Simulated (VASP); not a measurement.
Level of theory: PBEsol GGA, VASP's PBE PAW potentials (set 64) (plane waves; VASP).

The input files of a VASP run:

### KPOINTS
```
kpoints
0
G
  12 12 12
0 0 0
```

**INCAR**
```
LMAXMIX=6   ! l cut-off of mixed one-centre charges
GGA=PS   ! PBEsol
NELM=100
EDIFF=1E-6
LASPH=T   ! aspherical one-centre terms
ISIF=2
LCHARG=F
ALGO=Normal   ! blocked Davidson
ISMEAR=-1
LWAVE=F
LREAL=F
SIGMA=0.05   ! width (eV)
ENCUT=400   ! plane-wave cut-off (eV)
PREC=Accurate
SYSTEM=Li3Au
```

File POSCAR:
```
Li3Au
1
    0.0000000000     3.0445900000     3.0445900000
    3.0445900000     0.0000000000     3.0445900000
    3.0445900000     3.0445900000     0.0000000000
Li Au
3 1
Direct
  0.2500000000   0.2500000000   0.2500000000
  0.7500000000   0.7500000000   0.7500000000
  0.5000000000   0.5000000000   0.5000000000
  0.0000000000   0.0000000000   0.0000000000
```

POTCAR, in this order: Li_sv Au (PBE.64 set). Program: vasp_std.

At this cut-off the stress carries a Pulay error, which pulls relaxed volumes low. Unless said otherwise, spin-orbit coupling is left out, though it shifts the bands of the heavy elements here.

Question: Estimate the energy per atom (σ→0), pressure, band gap (on the k-mesh).

Answer: 
energy per atom (σ→0): -2.818 eV/atom
band gap (on the k-mesh): none (metal, semimetal or under 0.01 eV)
pressure: -1.34 GPa

File OSZICAR:
```
...
DAV:   7    -0.112931756281E+02    0.53842E-01   -0.27608E-01  2356   0.450E+00    0.611E-01
DAV:   8    -0.112785814068E+02    0.14594E-01   -0.15622E-02  2636   0.942E-01    0.278E-01
DAV:   9    -0.112761735833E+02    0.24078E-02   -0.67989E-03  2960   0.641E-01    0.767E-02
DAV:  10    -0.112762133524E+02   -0.39769E-04   -0.36382E-04  2554   0.143E-01    0.213E-02
DAV:  11    -0.112762076408E+02    0.57116E-05   -0.24216E-05  3036   0.448E-02    0.369E-03
DAV:  12    -0.112762102096E+02   -0.25688E-05   -0.95960E-07  1880   0.987E-03    0.178E-03
DAV:  13    -0.112762097132E+02    0.49638E-06   -0.17254E-07  1506   0.404E-03
   1 F= -.11276210E+02 E0= -.11271137E+02  d E =-.101451E-01
```

The structure comes from a computed database's Li3Au entry; how it stands against other phases isn't given here. The cell was not relaxed at this level: it is the entry's cell with the lattice scaled by 0.98, which makes its volume 5.9 % smaller than the entry's.
